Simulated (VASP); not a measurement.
Consider the following.

```xyz
3
Lattice="0.0000 2.6536 2.7119 2.6230 0.0000 2.7119 2.6230 2.6536 0.0000" Properties=species:S:1:pos:R:3 pbc="T T T"
Co     0.0000     0.0000     0.0000
Si     1.3115     1.3268     1.3560
Si     3.9873     3.9804     4.0679
```

The numbers are results of PBE GGA, VASP's PBE PAW potentials (set 64) (plane waves; VASP 6.6.1), not measurements. Run with 400 eV cut-off, 9×9×9 Γ-centred mesh, first-order Methfessel-Paxton smearing of 0.10 eV, potentials Co Si.

Question: Estimate the energy per atom (σ→0), pressure, largest force, band gap (on the k-mesh) with the smallest direct gap where there is one.

Answer: 
```json
{
 "band gap (on the k-mesh)": "none (metal, semimetal or under 0.01 eV)",
 "energy per atom (σ→0)": "-619.5 kJ/mol of atoms",
 "pressure": "3.60 GPa",
 "largest_force": "0.514 eV/Å"
}
```

Only differences to runs with the same potentials and settings are physical.

The compound is CoSi2 in the fluorite structure. The cell was not relaxed at this level, atoms are displaced from their ideal sites. The run is not spin-polarised, so no magnetic state was tried. The electron count is odd and the run is not spin-polarised, which forces a metal.
